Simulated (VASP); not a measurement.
VASP runs on Sc (space group P6_3/mmc) share one base input (PBE GGA, plane waves, VASP's PBE PAW potentials (set 64)) and change the settings named in each case.

File KPOINTS:
```
Automatic mesh
0
Gamma
 15 15 8
0 0 0
```

POSCAR:
```
Sc
1
    3.2935240000     0.0000000000     0.0000000000
   -1.6467620000     2.8522750000     0.0000000000
    0.0000000000     0.0000000000     5.3363030000
Sc
2
Direct
  0.3333330000   0.6666670000   0.2500000000
  0.6666670000   0.3333330000   0.7500000000
```

INCAR:
```
! general
SYSTEM  = Sc
PREC    = Accurate
ENCUT   = 300
LREAL   = .FALSE.
LASPH   = .TRUE.

! electronic loop
EDIFF   = 1E-6
NELM    = 100
ALGO    = Normal
LMAXMIX = 4

! smearing
ISMEAR  = 0
SIGMA   = 0.136

! functional
GGA     = PE

! spin
ISPIN   = 2

! ions
ISIF    = 2

! output
LWAVE   = .FALSE.
LCHARG  = .FALSE.
LORBIT  = 11
```

POTCAR, in this order: Sc_sv (PBE.64 set). Program: vasp_std. The INCAR's line for the spin-polarised start is left out here.

```csv
change,moment (μB),−TS (eV)
base run,0.73,-0.0348
"KPOINTS 9×9×5 Γ-centred mesh shifted by (0.5, 0.5, 0.5)",…,…
ENCUT = 270,0.73,-0.0348
NBANDS = 27,0.73,-0.0348
EDIFF = 1E-10,0.73,-0.0349
```

Problem. Some entries are withheld; supply them.

Solution. 
- KPOINTS 9×9×5 Γ-centred mesh shifted by (0.5, 0.5, 0.5), moment (μB): 0.63
- KPOINTS 9×9×5 Γ-centred mesh shifted by (0.5, 0.5, 0.5), −TS (eV): -0.0381

Energies of different potentials or functionals have different zeros.  The runs start ferromagnetic, with 1 μB on each atom. Real scandium is paramagnetic, without ordered moments, so the moment here belongs to the calculation and not to the metal. Its change with the k-mesh is a sampling error.

Left out are runs that ran out of time, are held back, or changed the cell or the kind of run, fixed moments of cells without a moment, rows past the twelfth, gaps on odd meshes, pressures of charged cells and columns that move by less than the noise.

The structure comes from a computed database's Sc entry; how it stands against other phases isn't given here. The cell was not relaxed at this level, its lattice was scaled by up to 2.5 %. The spin order is the one that the start imposed; others were not tried in this run.
